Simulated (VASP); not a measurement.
Computed with exact exchange on PBE orbitals, VASP's PBE PAW potentials (set 64) (plane waves; VASP 6.6.1).

VASP ran on this input.

### POSCAR
```
LiF
1
    0.0000000000     2.0415160000     2.0415160000
    2.0415160000     0.0000000000     2.0415160000
    2.0415160000     2.0415160000     0.0000000000
Li F
1 1
Direct
  0.0000000000   0.0000000000   0.0000000000
  0.5000000000   0.5000000000   0.5000000000
```

File KPOINTS:
```
K-points
0
G
 4 4 4
```

**INCAR**
```
AEXX = 1.0
AGGAC = 0.0
ALDAC = 0.0
ALGO = Eigenval
EDIFF = 1E-8
ENCUT = 500
GGA = PE
ISMEAR = 0
ISYM = 3
LASPH = .TRUE.
LCHARG = .FALSE.
LHFCALC = .TRUE.
LREAL = .FALSE.
LWAVE = .FALSE.
NELM = 1
PREC = Normal
PRECFOCK = Normal
SIGMA = 0.01
SYSTEM = LiF
```

POTCAR, in this order: Li_sv_GW F_GW_new (PBE.64 set). Program: vasp_std. Read from the step before: WAVECAR.

What VASP printed:

**OSZICAR**
```
       N       E                     dE             d eps       ncg     rms          rms(c)
EIG:   1    -0.197314764197E+02   -0.19731E+02    0.00000E+00     0   0.000E+00
   1 F= -.19731476E+02 E0= -.19731476E+02  d E =-.702484E-25
```

OUTCAR:
```
------------------------ aborting loop because EDIFF is reached ----------------------------------------
  volume of cell :       17.02
      direct lattice vectors                 reciprocal lattice vectors
     0.000000000  2.041516000  2.041516000    -0.244916033  0.244916033  0.244916033
     2.041516000  0.000000000  2.041516000     0.244916033 -0.244916033  0.244916033
     2.041516000  2.041516000  0.000000000     0.244916033  0.244916033 -0.244916033
  FREE ENERGIE OF THE ION-ELECTRON SYSTEM (eV)
  ---------------------------------------------------
  free  energy   TOTEN  =       -19.7314764197 eV

  energy  without entropy=      -19.7314764197  energy(sigma->0) =      -19.73147642

  exchange ACFDT corr.  =         0.00000000  see jH, gK, PRB 81, 115126
```
(Selected blocks of OUTCAR.)

### OUTCAR
```
 val. band max:       -9.0783364597   @ k =   0.0000   0.0000   0.0000

 cond. band min:      12.3481282732   @ k =   0.0000   0.0000   0.0000


 Fermi energy:        -1.1686798791

 k-point     1 :       0.0000    0.0000    0.0000
  band No.  band energies     occupation
      1     -57.9940      2.00000
      2     -35.2721      2.00000
      3      -9.0791      2.00000
      4      -9.0783      2.00000
      5      -9.0783      2.00000
      6      12.3481      0.00000
      7      28.9249      0.00000
      8      28.9249      0.00000
      9      28.8182      0.00000

 k-point     2 :       0.2500    0.0000    0.0000
  band No.  band energies     occupation
      1     -57.9707      2.00000
      2     -35.0509      2.00000
      3     -10.5772      2.00000
      4      -9.2263      2.00000
      5      -9.2256      2.00000
      6      13.8193      0.00000
      7      22.1245      0.00000
      8      24.9967      0.00000
      9      24.9967      0.00000

 k-point     3 :       0.5000    0.0000    0.0000
  band No.  band energies     occupation
      1     -57.9457      2.00000
      2     -34.8155      2.00000
      3     -11.9392      2.00000
      4      -9.3684      2.00000
      5      -9.3678      2.00000
      6      14.3809      0.00000
      7      21.2025      0.00000
      8      23.1905      0.00000
      9      23.1905      0.00000

 k-point     4 :       0.2500    0.2500    0.0000
  band No.  band energies     occupation
      1     -57.9628      2.00000
      2     -34.9522      2.00000
      3     -10.5559      2.00000
      4      -9.6574      2.00000
      5      -9.6570      2.00000
      6      15.0032      0.00000
      7      22.3797      0.00000
      8      23.9907      0.00000
      9      25.3303      0.00000

 k-point     5 :       0.5000    0.2500    0.0000
  band No.  band energies     occupation
      1     -57.9367      2.00000
      2     -34.6876      2.00000
      3     -11.6612      2.00000
...
```

This step gives the exact-exchange energy on fixed PBE orbitals; it contains no correlation energy.

The compound is LiF in the rock salt structure. This cell is one point of a volume scan, at 1.04 of the reference volume. The k-mesh is coarse (spacing up to 0.67 per Å, 2π included), so the numbers may not be converged in it.
